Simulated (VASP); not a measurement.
# SiTe2 (Fm-3m) in VASP: a series of runs

SiTe2 is run at these levels: PBEsol, r2SCAN; tasks: single point.

Everything below comes from runs of VASP 6.6.1. Logs are shortened: lines on timing, memory, paths and dates and some standing lists are left out, and cuts for length are marked.

## (1) The cell of the first run

Symmetry: Fm-3m, No. 225, cubic system. Conventional cell: a = 6.934 Å, b = 6.934 Å, c = 6.934 Å, α = 90.00°, β = 90.00°, γ = 90.00°. Within 4.0 Å of Si (site symmetry m-3m) lie 8 Te at 3.00 Å. Te (site symmetry -43m) has 4 Si at 3.00 Å and 6 Te at 3.47 Å within 4.0 Å.

## (2) Single point, PBEsol

Input file INCAR:

```
SYSTEM = SiTe2
ALGO = Normal ; EDIFF = 1E-6
ENCUT = 500 ; GGA = PS
GGA_COMPAT = .FALSE. ; ISIF = 2
ISMEAR = -1 ; ISYM = 0
LASPH = .TRUE. ; LCHARG = .TRUE.
LELF = .TRUE. ; LREAL = .FALSE.
LVHAR = .TRUE. ; LWAVE = .FALSE.
NBANDS = 15 ; NELM = 120
PREC = Accurate ; SIGMA = 0.02
```

Input file KPOINTS:

```
Automatic mesh
0
Gamma
  4 4 4
  0.5 0.5 0.5
```

Input file POSCAR:

```
SiTe2
1.0
    0.0000000000      3.4670962160      3.4670962160
    3.4670962160      0.0000000000      3.4670962160
    3.4670962160      3.4670962160      0.0000000000
Si Te
1 2
Direct
    0.0000000000      0.0000000000      0.0000000000
    0.2500000000      0.2500000000      0.2500000000
    0.7500000000      0.7500000000      0.7500000000
```

Potentials or basis: VASP PAW PBE potentials, release 64 (Si, Te).

Launch:

```
$ cat potpaw_PBE.64/Si/POTCAR potpaw_PBE.64/Te/POTCAR > POTCAR
$ mpirun -np 1 vasp_std > vasp.out
```

OUTCAR:

```text
SYSTEM = SiTe2
   EDIFF = 1E-6
   ENCUT = 500
   GGA = PS
   ISIF = 2
   ISMEAR = -1
   ISYM = 0
   LASPH = .TRUE.
   LREAL = .FALSE.
   NELM = 120
   PREC = Accurate

 ion  position               nearest neighbor table
   1  0.000  0.000  0.000-   3 3.00   3 3.00   3 3.00   2 3.00   3 3.00   2 3.00   2 3.00   2 3.00

   2  0.250  0.250  0.250-   1 3.00   1 3.00   1 3.00   1 3.00   3 3.47   3 3.47   3 3.47   3 3.47
                             3 3.47   3 3.47
   3  0.750  0.750  0.750-   1 3.00   1 3.00   1 3.00   1 3.00   2 3.47   2 3.47   2 3.47   2 3.47
                             2 3.47   2 3.47

IMPORTANT INFORMATION: All symmetrisations will be switched off!
NOSYMM: (Re-)initialisation of all symmetry stuff for point group C_1.

----------------------------------------------------------------------------------------

                                     Primitive cell

  volume of cell :      83.3542

  direct lattice vectors                    reciprocal lattice vectors
     0.000000000  3.467096216  3.467096216    -0.144212900  0.144212900  0.144212900
     3.467096216  0.000000000  3.467096216     0.144212900 -0.144212900  0.144212900
     3.467096216  3.467096216  0.000000000     0.144212900  0.144212900 -0.144212900

  length of vectors
     4.903214491  4.903214491  4.903214491     0.249784070  0.249784070  0.249784070

  position of ions in fractional coordinates (direct lattice)
     0.000000000  0.000000000  0.000000000
     0.250000000  0.250000000  0.250000000
     0.750000000  0.750000000  0.750000000

  ion indices of the primitive-cell ions
   primitive index   ion index
                 1           1
                 2           2
                 3           3

----------------------------------------------------------------------------------------

 KPOINTS: Automatic mesh

Automatic generation of k-mesh.
 Grid dimensions read from file:
 generate k-points for:    4    4    4

 Generating k-lattice:

  Cartesian coordinates                     Fractional coordinates (reciprocal lattice)
    -0.036053225  0.036053225  0.036053225     0.250000000  0.000000000  0.000000000
     0.036053225 -0.036053225  0.036053225     0.000000000  0.250000000  0.000000000
     0.036053225  0.036053225 -0.036053225     0.000000000  0.000000000  0.250000000

  Length of vectors
     0.062446017  0.062446017  0.062446017

  Shift w.r.t. Gamma in fractional coordinates (k-lattice)
     0.500000000  0.500000000  0.500000000

 Subroutine IBZKPT returns following result:
 ===========================================

 Found    128 irreducible k-points:

 Following reciprocal coordinates:
            Coordinates               Weight
  0.125000  0.125000  0.125000      2.000000
  0.125000  0.000000  0.000000      2.000000
  0.000000  0.000000 -0.125000      2.000000
  0.000000  0.125000  0.000000      2.000000
  0.375000  0.125000  0.125000      2.000000
  0.125000  0.375000  0.125000      2.000000
[... 16 lines left out ...]
  0.000000  0.500000 -0.125000      2.000000
  0.500000  0.000000 -0.125000      2.000000
 [... further k-points ...]
   k-points           NKPTS =    128   k-points in BZ     NKDIM =    128   number of bands    NBANDS=     15
   number of dos      NEDOS =    301   number of ions     NIONS =      3
   total plane-waves  NPLWV =  46656
   dimension x,y,z NGX =    36 NGY =   36 NGZ =   36
   dimension x,y,z NGXF=    72 NGYF=   72 NGZF=   72
   ions per type =               1   2
   NGX,Y,Z   is equivalent  to a cutoff of  12.21, 12.21, 12.21 a.u.
   NGXF,Y,Z  is equivalent  to a cutoff of  24.41, 24.41, 24.41 a.u.
 SYSTEM =  SiTe2
   PREC   = accura    normal or accurate (medium, high low for compatibility)
   ISTART =      0    job   : 0-new  1-cont  2-samecut
   ICHARG =      2    charge: 1-file 2-atom 10-const
   ISPIN  =      1    spin polarized calculation?
   LNONCOLLINEAR =      F non collinear calculations
   LSORBIT =      F    spin-orbit coupling
   LASPH  =      T    aspherical Exc in radial PAW
   ENCUT  =  500.0 eV  36.75 Ry    6.06 a.u.   8.94  8.94  8.94*2*pi/ulx,y,z
   NELM   =    120;   NELMIN=  2; NELMDL= -5     # of ELM steps
   EDIFF  = 0.1E-05   stopping-criterion for ELM
   LREAL  =      F    real-space projection
   EDIFFG = 0.1E-04   stopping-criterion for IOM
   NSW    =      0    number of steps for IOM
   IBRION =     -1    ionic relax: 0-MD 1-quasi-New 2-CG
   NFREE  =      0    steps in history (QN), initial steepest desc. (CG)
   ISIF   =      2    stress and relaxation
   ISYM   =      0    0-nonsym 1-usesym 2-fastsym
   POTIM  = 0.5000    time-step for ionic-motion
   TEBEG  =    0.0;   TEEND  =   0.0 temperature during run
   PSTRESS=    0.0 pullay stress
   NELECT =      16.0000    total number of electrons
   NUPDOWN=      -1.0000    fix difference up-down
   EMIN   =  10.00;   EMAX   =-10.00  energy-range for DOS
   EFERMI =   0.00;   METHOD = LEGACY
   ISMEAR =    -1;   SIGMA  =   0.02  broadening in eV -4-tet -1-fermi 0-gaus
   EFERMI_NEDOS =   21; number of points for ismear=-14 and -15
   IALGO  =     38    algorithm
   IMIX   =      4    mixing-type and parameters
     AMIX     =   0.40;   BMIX     =  1.00
     AMIX_MAG =   1.60;   BMIX_MAG =  1.00
  volume/ion in A,a.u.               =      27.78       187.50
  Fermi-wavevector in a.u.,A,eV,Ry     =   0.944363  1.784587 12.133966  0.891821
  Thomas-Fermi vector in A             =   2.072160
   LORBIT       =      0    0 simple, 1 ext, 2 COOP (PROOUT), +10 PAW based schemes
   GGA     = PS    functional components
   LHFCALC =     F    Hartree Fock is set to
   AEXX    =    0.0000 exact exchange contribution
   IVDW    =     0    specifies the selected vdW correction
   LEPSILON=     F    determine dielectric tensor
   LRPA    =     F    only Hartree local field effects (RPA)
 non-spin polarized calculation
  energy-cutoff  :      500.00
  volume of cell :       83.35
 maximum number of plane-waves:      2126
   NGX = 17   NGY = 17   NGZ = 17

 number of electron      16.0000000 magnetization

 Free energy of the ion-electron system (eV)
  ---------------------------------------------------
  ext. energy  EPLUGINS =         0.00000000
  ---------------------------------------------------
  free energy    TOTEN  =       -11.60831940 eV

  energy without entropy =      -11.60398000  energy(sigma->0) =      -11.60614970

 E-fermi :   6.5340     XC(G=0):  -9.6099

 val. band max:        6.5305945242   @ k =   0.2500   0.3750   0.2500
 cond. band min:       6.5881502933   @ k =   0.5000  -0.2500  -0.1250
 fundamental gap:      0.0575557691
 Fermi energy:         6.5339510014

 k-point     1 :       0.1250    0.1250    0.1250
  band No.  band energies     occupation
      1      -6.8618      2.00000
      2      -3.0949      2.00000
      3       1.4924      2.00000
      4       3.0468      2.00000
      5       3.0468      2.00000
      6       3.0660      2.00000
      7       4.5580      2.00000
      8       4.5580      2.00000
      9       5.5433      2.00000
     10       7.8756      0.00000
     11       7.8756      0.00000
     12       7.8833      0.00000
     13      11.2366      0.00000
     14      11.2366      0.00000
     15      12.6674      0.00000

 k-point     2 :       0.1250    0.0000    0.0000
  band No.  band energies     occupation
      1      -6.8618      2.00000
      2      -3.0949      2.00000
      3       1.4924      2.00000
      4       3.0468      2.00000
      5       3.0468      2.00000
      6       3.0660      2.00000
      7       4.5580      2.00000
      8       4.5580      2.00000
      9       5.5433      2.00000
     10       7.8756      0.00000
     11       7.8756      0.00000
     12       7.8833      0.00000
     13      11.2366      0.00000
     14      11.2366      0.00000
     15      12.6674      0.00000

 k-point     3 :       0.0000    0.0000   -0.1250
  band No.  band energies     occupation
      1      -6.8618      2.00000
      2      -3.0949      2.00000
      3       1.4924      2.00000
      4       3.0468      2.00000
      5       3.0468      2.00000
      6       3.0660      2.00000
      7       4.5580      2.00000
      8       4.5580      2.00000
      9       5.5433      2.00000
     10       7.8756      0.00000
     11       7.8756      0.00000
     12       7.8833      0.00000
     13      11.2366      0.00000
     14      11.2366      0.00000
     15      12.6674      0.00000

 k-point     4 :       0.0000    0.1250    0.0000
  band No.  band energies     occupation
      1      -6.8618      2.00000
      2      -3.0949      2.00000
      3       1.4924      2.00000
      4       3.0468      2.00000
      5       3.0468      2.00000
      6       3.0660      2.00000
      7       4.5580      2.00000
      8       4.5580      2.00000
      9       5.5433      2.00000
     10       7.8756      0.00000
     11       7.8756      0.00000
     12       7.8833      0.00000
     13      11.2366      0.00000
     14      11.2366      0.00000
     15      12.6674      0.00000
[... 307 lines left out ...]
 k-point    22 :       0.1250    0.5000    0.0000
  band No.  band energies     occupation
      1      -5.4294      2.00000
      2      -4.8641      2.00000
      3      -0.5869      2.00000
      4       2.3804      2.00000
      5       2.5734      2.00000
      6       3.5949      2.00000
      7       4.6784      2.00000
      8       5.2219      2.00000
      9       6.8185      0.00000
     10       9.3678      0.00000
     11       9.4654      0.00000
     12      10.0370      0.00000
     13      12.2203      0.00000
     14      12.3867      0.00000
     15      13.6177      0.00000

 k-point    23 :       0.0000    0.5000   -0.1250
  band No.  band energies     occupation
      1      -5.4294      2.00000
      2      -4.8641      2.00000
      3      -0.5869      2.00000
      4       2.3804      2.00000
      5       2.5734      2.00000
      6       3.5949      2.00000
      7       4.6784      2.00000
      8       5.2219      2.00000
      9       6.8185      0.00000
     10       9.3678      0.00000
     11       9.4654      0.00000
     12      10.0370      0.00000
     13      12.2203      0.00000
     14      12.3867      0.00000
     15      13.6177      0.00000

 k-point    24 :       0.5000    0.0000   -0.1250
  band No.  band energies     occupation
      1      -5.4294      2.00000
      2      -4.8641      2.00000
      3      -0.5869      2.00000
      4       2.3804      2.00000
      5       2.5734      2.00000
      6       3.5949      2.00000
      7       4.6784      2.00000
      8       5.2219      2.00000
      9       6.8185      0.00000
     10       9.3678      0.00000
     11       9.4654      0.00000
     12      10.0370      0.00000
     13      12.2203      0.00000
     14      12.3867      0.00000
     15      13.6177      0.00000

 [... further k-points ...]

------------------------ aborting loop because EDIFF is reached ----------------------------------------

  FORCE on cell =-STRESS in cart. coord.  units (eV):
  Direction    XX          YY          ZZ          XY          YZ          ZX
  --------------------------------------------------------------------------------------
  -------------------------------------------------------------------------------------
  Total       -0.9865209     -0.9865195     -0.9865190      0.0000018     -0.0000003     -0.0000004
  in kB      -18.9622198    -18.9621945    -18.9621837      0.0000353     -0.0000059     -0.0000068
  external PRESSURE =     -18.9621993 kB  Pullay stress =       0.0000000 kB

 VOLUME and BASIS-vectors are now :
 -----------------------------------------------------------------------------
  energy-cutoff  :      500.00
  volume of cell :       83.35
      direct lattice vectors                 reciprocal lattice vectors
     0.000000000  3.467096216  3.467096216    -0.144212900  0.144212900  0.144212900
     3.467096216  0.000000000  3.467096216     0.144212900 -0.144212900  0.144212900
     3.467096216  3.467096216  0.000000000     0.144212900  0.144212900 -0.144212900

 POSITION                                       TOTAL-FORCE (eV/Angst)
 -----------------------------------------------------------------------------------
      0.00000      0.00000      0.00000        -0.000000      0.000000     -0.000000
      1.73355      1.73355      1.73355         0.000000     -0.000000     -0.000000
      5.20064      5.20064      5.20064         0.000000      0.000000      0.000000
 -----------------------------------------------------------------------------------
    total drift:                                0.000001     -0.000000      0.000000

  FREE ENERGIE OF THE ION-ELECTRON SYSTEM (eV)
  ---------------------------------------------------
  free  energy   TOTEN  =       -11.6083194005 eV

  energy  without entropy=      -11.6039800012  energy(sigma->0) =      -11.60614970
```

Wall time 1.7 min (1 thread of Intel Xeon 8481C, shared host); peak memory 0.3 GiB.

Results:

| Quantity | Value |
| --- | --- |
| Free energy | -11.6083 eV |
| Pressure | -1.9 GPa |
| Band gap on the k mesh | zero (bands 8 and 9 overlap by 1.25 eV) |

Caveat: the k points lie up to 0.39 Å⁻¹ apart, too coarse for converged energies and pressures of a metal; the structure was generated, so it needn't be the stable form of SiTe2; the PAW data sets were made with another functional, which shifts forces and pressure a little; spin-orbit coupling is left out, which moves the levels of the heavy elements.

## (3) Single point, r2SCAN

POSCAR is that of step 2.

Input file INCAR.step1:

```
PREC = Accurate
ENCUT = 550
ISMEAR = -1
SIGMA = 0.02
LREAL = False
LASPH = True
NELM = 120
NBANDS = 15
GGA = PE
ALGO = Normal
EDIFF = 1E-5
LWAVE = True
LCHARG = False
GGA_COMPAT = False
```

Input file INCAR.step2:

```
PREC = Accurate
ENCUT = 550
EDIFF = 1E-6
ISMEAR = -1
SIGMA = 0.02
LREAL = False
LASPH = True
NELM = 120
ALGO = Normal
ISIF = 2
LWAVE = False
LCHARG = False
METAGGA = R2SCAN
LMIXTAU = True
NBANDS = 15
ISTART = 1
GGA_COMPAT = False
```

Input file KPOINTS:

```
Automatic mesh
0
Gamma
  4 4 4
```

Potentials or basis: VASP PAW PBE potentials, release 64 (Si, Te).

Launch:

```
$ cat potpaw_PBE.64/Si/POTCAR potpaw_PBE.64/Te/POTCAR > POTCAR
$ cp INCAR.step1 INCAR
$ mpirun -np 1 vasp_std > vasp.out
$ cp INCAR.step2 INCAR
$ mpirun -np 1 vasp_std > vasp.out
```

It took 82 s on 1 thread of Intel Xeon 8481C, shared host; peak memory 0.25 GiB.

The run converged. Its results:

- Free energy: -57.8868 eV
- Pressure: 0.2 GPa
- Band gap on the k mesh: zero (bands 8 and 9 overlap by 3.03 eV)

Levels at points of the mesh, in eV from the Fermi level:
```
           k point  band 6  band 7  band 8  band 9  band 10  band 11
(0.00, 0.00, 0.00)   -3.73   -2.21   -2.21   -2.21     1.45     1.45
(0.50, 0.00, 0.00)   -2.92   -2.75   -2.75    0.83     2.98     2.98
(0.50, 0.50, 0.00)   -2.54    0.51    0.51    1.73     2.00     3.70
```

Caveat: the k points lie up to 0.39 Å⁻¹ apart, too coarse for converged energies and pressures of a metal; the structure was generated, so it needn't be the stable form of SiTe2; the PAW data sets were made with another functional, which shifts forces and pressure a little; spin-orbit coupling is left out, which moves the levels of the heavy elements.

The gap in the log of VASP goes by the Fermi energy; the results here count the filled bands.